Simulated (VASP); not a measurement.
# RbCaI3 (P1) in VASP: single point with PBEsol

Aim: the single point of RbCaI3 with PBEsol.

All numbers are computed with VASP 6.6.1; they aren't measurements. Logs are shortened: lines on timing, memory, paths and dates and some standing lists are left out, and cuts for length are marked.

## (1) The cell of the first run

The typed cell holds 10 atoms: a = 6.095 Å, b = 6.096 Å, c = 12.192 Å, α = 90.98°, β = 90.97°, γ = 89.90°.

## (2) Single point, PBEsol

Input file INCAR:

```
ALGO = Normal
EDIFF = 1E-6
ENCUT = 500
GGA = PS
GGA_COMPAT = F
ISIF = 2
ISMEAR = -1
LASPH = T
LCHARG = T
LELF = T
LREAL = F
LVHAR = T
LWAVE = F
NBANDS = 51
NELM = 120
PREC = Accurate
SIGMA = 0.05
```

Input file KPOINTS:

```
k-points
0
Gamma
  4 4 2
```

Input file POSCAR:

```
RbCaI3
1.0
    6.0952525414      0.0054781426     -0.0512970722
    0.0050900785      6.0955099819     -0.0511463376
   -0.1043778238     -0.1051134393     12.1914773476
Rb Ca I
2 2 6
Direct
    0.0690548632     -0.0088301917     -0.0396634492
   -0.0218944415      0.0824458161      0.4604517397
    0.4785002773      0.5232211345      0.2540297771
    0.5094019909      0.4916233800      0.7540244588
    0.4732587048      0.5031077421      0.0046196734
    0.4634306632      0.0230012894      0.2548068262
   -0.0222935971      0.5486381250      0.2632775397
    0.4897913674      0.4863155049      0.5045930334
    0.5345695465     -0.0092160763      0.7631866172
    0.0091113678      0.4766592265      0.7550072816
```

Potentials or basis: VASP PAW PBE potentials, release 64 (Rb_sv, Ca_sv, I).

On the command line:

```console
> cat potpaw_PBE.64/Rb_sv/POTCAR potpaw_PBE.64/Ca_sv/POTCAR potpaw_PBE.64/I/POTCAR > POTCAR
> mpirun -np 1 vasp_std > vasp.out
```

OUTCAR:

```text
EDIFF = 1E-6
   ENCUT = 500
   GGA = PS
   ISIF = 2
   ISMEAR = -1
   LASPH = T
   LREAL = F
   NELM = 120
   PREC = Accurate

 ion  position               nearest neighbor table
   1  0.069  0.991  0.960-   9 3.75   5 3.90  10 3.92  10 3.99   5 4.00   9 4.02   6 4.29   7 4.65

   2  0.978  0.082  0.460-   7 3.75   8 3.90   6 3.92   6 4.00   8 4.00   7 4.01  10 4.29   9 4.65

   3  0.479  0.523  0.254-   5 3.04   7 3.05   6 3.05   6 3.05   7 3.06   8 3.07
   4  0.509  0.492  0.754-   8 3.04   9 3.05  10 3.05  10 3.05   9 3.06   5 3.07
   5  0.473  0.503  0.005-   3 3.04   4 3.07   1 3.90   1 4.00
   6  0.463  0.023  0.255-   3 3.05   3 3.05   2 3.92   2 4.00   1 4.29
   7  0.978  0.549  0.263-   3 3.05   3 3.06   2 3.75   2 4.01   1 4.65
   8  0.490  0.486  0.505-   4 3.04   3 3.07   2 3.90   2 4.00
   9  0.535  0.991  0.763-   4 3.05   4 3.06   1 3.75   1 4.02   2 4.65
  10  0.009  0.477  0.755-   4 3.05   4 3.05   1 3.92   1 3.99   2 4.29

  LATTYP: Found a base centered monoclinic cell.
 ALAT       =    54.6611218780
 B/A-ratio  =     0.1575653352
 C/A-ratio  =     0.2701446469
 COS(beta)  =    -0.9914750865

  Lattice vectors:

 A1 = (  -5.8966770508, -11.9862712278, -24.2293649478)
 A2 = ( -11.9868395137,  -5.8962393885, -24.2292142132)
 A3 = (   5.9959647961,   5.9958746852,  12.0890339378)

Analysis of symmetry for initial positions (statically):
=====================================================================
 Subroutine PRICEL returns:
 Original cell was already a primitive cell.

 Routine SETGRP: Setting up the symmetry group for a
 base centered monoclinic supercell.

 Subroutine GETGRP returns: Found  1 space group operations
 (whereof  1 operations were pure point group operations)
 out of a pool of  4 trial point group operations.

The static configuration has the point symmetry C_1 .

Analysis of symmetry for dynamics (positions and initial velocities):
=====================================================================
 Subroutine PRICEL returns:
 Original cell was already a primitive cell.

 Routine SETGRP: Setting up the symmetry group for a
 base centered monoclinic supercell.

 Subroutine GETGRP returns: Found  1 space group operations
 (whereof  1 operations were pure point group operations)
 out of a pool of  4 trial point group operations.

The dynamic configuration has the point symmetry C_1 .

 Subroutine INISYM returns: Found  1 space group operations
 (whereof  1 operations are pure point group operations),
 and found     1 'primitive' translations

----------------------------------------------------------------------------------------

                                     Primitive cell

  volume of cell :     452.8925

  direct lattice vectors                    reciprocal lattice vectors
     6.095252541  0.005478143 -0.051297072     0.164074037 -0.000125233  0.001403647
     0.005090079  6.095509982 -0.051146338    -0.000135561  0.164067155  0.001413407
    -0.104377824 -0.105113439 12.191477348     0.000689792  0.000687776  0.082036349

  length of vectors
     6.095470855  6.095726683 12.192377270     0.164080088  0.164073299  0.082042132

  position of ions in fractional coordinates (direct lattice)
     0.069054863  0.991169808  0.960336551
     0.978105558  0.082445816  0.460451740
     0.478500277  0.523221134  0.254029777
     0.509401991  0.491623380  0.754024459
     0.473258705  0.503107742  0.004619673
     0.463430663  0.023001289  0.254806826
     0.977706403  0.548638125  0.263277540
     0.489791367  0.486315505  0.504593033
     0.534569547  0.990783924  0.763186617
     0.009111368  0.476659226  0.755007282

  ion indices of the primitive-cell ions
   primitive index   ion index
                 1           1
                 2           2
                 3           3
                 4           4
                 5           5
                 6           6
                 7           7
                 8           8
                 9           9
                10          10

----------------------------------------------------------------------------------------

 KPOINTS: k-points

Automatic generation of k-mesh.
 Grid dimensions read from file:
 generate k-points for:    4    4    2

 Generating k-lattice:

  Cartesian coordinates                     Fractional coordinates (reciprocal lattice)
     0.041018509 -0.000031308  0.000350912     0.250000000  0.000000000  0.000000000
    -0.000033890  0.041016789  0.000353352     0.000000000  0.250000000  0.000000000
     0.000344896  0.000343888  0.041018175     0.000000000 -0.000000000  0.500000000

  Length of vectors
     0.041020022  0.041018325  0.041021066

  Shift w.r.t. Gamma in fractional coordinates (k-lattice)
     0.000000000  0.000000000  0.000000000

 Subroutine IBZKPT returns following result:
 ===========================================

 Found     20 irreducible k-points:

 Following reciprocal coordinates:
            Coordinates               Weight
  0.000000  0.000000  0.000000      1.000000
  0.250000 -0.000000  0.000000      2.000000
  0.500000 -0.000000  0.000000      1.000000
  0.000000  0.250000  0.000000      2.000000
  0.250000  0.250000  0.000000      2.000000
  0.500000  0.250000  0.000000      2.000000
[... 12 lines left out ...]
  0.250000  0.500000  0.500000      2.000000
  0.500000  0.500000  0.500000      1.000000
   k-points           NKPTS =     20   k-points in BZ     NKDIM =     20   number of bands    NBANDS=     51
   number of dos      NEDOS =    301   number of ions     NIONS =     10
   total plane-waves  NPLWV = 207360
   dimension x,y,z NGX =    48 NGY =   48 NGZ =   90
   dimension x,y,z NGXF=    96 NGYF=   96 NGZF=  180
   ions per type =               2   2   6
   NGX,Y,Z   is equivalent  to a cutoff of  13.09, 13.09, 12.27 a.u.
   NGXF,Y,Z  is equivalent  to a cutoff of  26.18, 26.18, 24.54 a.u.
 SYSTEM =  unknown system
   PREC   = accura    normal or accurate (medium, high low for compatibility)
   ISTART =      0    job   : 0-new  1-cont  2-samecut
   ICHARG =      2    charge: 1-file 2-atom 10-const
   ISPIN  =      1    spin polarized calculation?
   LNONCOLLINEAR =      F non collinear calculations
   LSORBIT =      F    spin-orbit coupling
   LASPH  =      T    aspherical Exc in radial PAW
   ENCUT  =  500.0 eV  36.75 Ry    6.06 a.u.  11.11 11.11 22.23*2*pi/ulx,y,z
   NELM   =    120;   NELMIN=  2; NELMDL= -5     # of ELM steps
   EDIFF  = 0.1E-05   stopping-criterion for ELM
   LREAL  =      F    real-space projection
   EDIFFG = 0.1E-04   stopping-criterion for IOM
   NSW    =      0    number of steps for IOM
   IBRION =     -1    ionic relax: 0-MD 1-quasi-New 2-CG
   NFREE  =      0    steps in history (QN), initial steepest desc. (CG)
   ISIF   =      2    stress and relaxation
   ISYM   =      2    0-nonsym 1-usesym 2-fastsym
   POTIM  = 0.5000    time-step for ionic-motion
   TEBEG  =    0.0;   TEEND  =   0.0 temperature during run
   PSTRESS=    0.0 pullay stress
   NELECT =      80.0000    total number of electrons
   NUPDOWN=      -1.0000    fix difference up-down
   EMIN   =  10.00;   EMAX   =-10.00  energy-range for DOS
   EFERMI =   0.00;   METHOD = LEGACY
   ISMEAR =    -1;   SIGMA  =   0.05  broadening in eV -4-tet -1-fermi 0-gaus
   EFERMI_NEDOS =   21; number of points for ismear=-14 and -15
   IALGO  =     38    algorithm
   IMIX   =      4    mixing-type and parameters
     AMIX     =   0.40;   BMIX     =  1.00
     AMIX_MAG =   1.60;   BMIX_MAG =  1.00
  volume/ion in A,a.u.               =      45.29       305.63
  Fermi-wavevector in a.u.,A,eV,Ry     =   0.918558  1.735822 11.479893  0.843748
  Thomas-Fermi vector in A             =   2.043653
   LORBIT       =      0    0 simple, 1 ext, 2 COOP (PROOUT), +10 PAW based schemes
   GGA     = PS    functional components
   LHFCALC =     F    Hartree Fock is set to
   AEXX    =    0.0000 exact exchange contribution
   IVDW    =     0    specifies the selected vdW correction
   LEPSILON=     F    determine dielectric tensor
   LRPA    =     F    only Hartree local field effects (RPA)
 non-spin polarized calculation
  energy-cutoff  :      500.00
  volume of cell :      452.89
 maximum number of plane-waves:     11556
 NGX is ok and might be reduce to    48
   NGX = 23   NGY = 23   NGZ = 45

 number of electron      79.9999999 magnetization

 Free energy of the ion-electron system (eV)
  ---------------------------------------------------
  ext. energy  EPLUGINS =         0.00000000
  ---------------------------------------------------
  free energy    TOTEN  =       -32.09791196 eV

  energy without entropy =      -32.09791196  energy(sigma->0) =      -32.09791196

 E-fermi :   1.7516     XC(G=0):  -7.4679

 val. band max:        0.6038188122   @ k =   0.5000   0.5000   0.0000
 cond. band min:       4.1263265834   @ k =   0.0000   0.0000   0.0000
 fundamental gap:      3.5225077711
 Fermi energy:         1.7516007885

 k-point     1 :       0.0000    0.0000    0.0000
  band No.  band energies     occupation
      1     -39.0542      2.00000
      2     -39.0533      2.00000
      3     -25.2819      2.00000
      4     -25.2810      2.00000
      5     -20.1738      2.00000
      6     -20.1723      2.00000
[... 43 lines left out ...]
     50       5.5106      0.00000
     51       5.5336      0.00000

 k-point     2 :       0.2500   -0.0000    0.0000
  band No.  band energies     occupation
      1     -39.0542      2.00000
      2     -39.0533      2.00000
      3     -25.2818      2.00000
      4     -25.2810      2.00000
      5     -20.1747      2.00000
      6     -20.1741      2.00000
[... 964 lines left out ...]
 k-point    20 :       0.5000    0.5000    0.5000
  band No.  band energies     occupation
      1     -39.0542      2.00000
      2     -39.0534      2.00000
      3     -25.2817      2.00000
      4     -25.2808      2.00000
      5     -20.1770      2.00000
      6     -20.1762      2.00000
[... 43 lines left out ...]
     50       5.8650      0.00000
     51       6.4865      0.00000

------------------------ aborting loop because EDIFF is reached ----------------------------------------

  FORCE on cell =-STRESS in cart. coord.  units (eV):
  Direction    XX          YY          ZZ          XY          YZ          ZX
  --------------------------------------------------------------------------------------
  -------------------------------------------------------------------------------------
  Total        0.1402759      0.1384276      0.1350640     -0.0030408      0.0052186      0.0025569
  in kB        0.4962479      0.4897092      0.4778100     -0.0107572      0.0184615      0.0090454
  external PRESSURE =       0.4879224 kB  Pullay stress =       0.0000000 kB

 VOLUME and BASIS-vectors are now :
 -----------------------------------------------------------------------------
  energy-cutoff  :      500.00
  volume of cell :      452.89
      direct lattice vectors                 reciprocal lattice vectors
     6.095252541  0.005478143 -0.051297072     0.164074037 -0.000125233  0.001403647
     0.005090079  6.095509982 -0.051146338    -0.000135561  0.164067155  0.001413407
    -0.104377824 -0.105113439 12.191477348     0.000689792  0.000687776  0.082036349

 POSITION                                       TOTAL-FORCE (eV/Angst)
 -----------------------------------------------------------------------------------
      0.32571      5.94112     11.65368        -0.002425     -0.000299      0.003090
      5.91416      0.45951      5.55920        -0.000207     -0.001263      0.001041
      2.89273      3.16522      3.04569         0.000120      0.000733     -0.000905
      3.02873      2.92023      9.14140        -0.000771     -0.000598     -0.000576
      2.88671      3.06881      0.00631         0.000120      0.000166     -0.001248
      2.79825      0.11596      3.08152         0.000347     -0.002009      0.000575
      5.93468      3.32191      3.13153        -0.000117      0.000520     -0.000838
      2.93521      2.91398      6.10174        -0.000033      0.000838      0.000894
      3.18372      5.96204      9.22628         0.001073      0.001958     -0.001943
     -0.02084      2.82617      9.17981         0.001893     -0.000047     -0.000090
 -----------------------------------------------------------------------------------
    total drift:                                0.000096      0.000134     -0.000306

  FREE ENERGIE OF THE ION-ELECTRON SYSTEM (eV)
  ---------------------------------------------------
  free  energy   TOTEN  =       -32.0979119567 eV

  energy  without entropy=      -32.0979119566  energy(sigma->0) =      -32.09791196
```

Wall time 23 min (1 thread of Intel Xeon 8259CL, shared host); peak memory 0.69 GiB.

What came out:

```yaml
Free_energy: -32.0979 eV
Pressure: 0.0 GPa
Largest_force: 0.004 eV/Å
Band_gap_on_the_k_mesh: 3.52 eV (least direct gap 3.75 eV)
```

Forces in eV/Å, atoms in the order of the input:
```
Rb  -0.002  0.000  0.003
Rb   0.000 -0.001  0.001
Ca   0.000  0.001 -0.001
Ca  -0.001 -0.001 -0.001
I    0.000  0.000 -0.001
I    0.000 -0.002  0.001
I    0.000  0.001 -0.001
I    0.000  0.001  0.001
I    0.001  0.002 -0.002
I    0.002  0.000  0.000
```

Levels at points of the mesh, in eV from the valence-band top:
```csv
k point,band 37,band 38,band 39,band 40,band 41,band 42,band 43,band 44
"(0.00, 0.00, 0.00)",-0.48,-0.35,-0.33,-0.28,3.52,3.62,3.63,3.71
"(0.50, 0.00, 0.00)",-0.79,-0.49,-0.40,-0.01,3.73,4.62,4.74,4.75
"(0.00, 0.50, 0.00)",-0.79,-0.49,-0.40,-0.01,3.74,4.62,4.73,4.75
"(0.50, 0.50, 0.00)",-0.07,-0.05,-0.03,0.00,4.26,4.80,4.82,4.83
"(0.00, 0.00, 0.50)",-0.46,-0.46,-0.41,-0.41,3.67,3.67,4.08,4.09
"(0.50, 0.00, 0.50)",-0.67,-0.64,-0.33,-0.28,4.19,4.23,4.74,4.78
"(0.00, 0.50, 0.50)",-0.67,-0.65,-0.33,-0.28,4.19,4.23,4.74,4.78
"(0.50, 0.50, 0.50)",-0.33,-0.33,-0.06,-0.06,4.68,4.68,4.86,4.86
```

Caveat: the PAW data sets were made with another functional, which shifts forces and pressure a little; spin-orbit coupling is left out, which moves the levels of the heavy elements. A k mesh can miss the band edges.
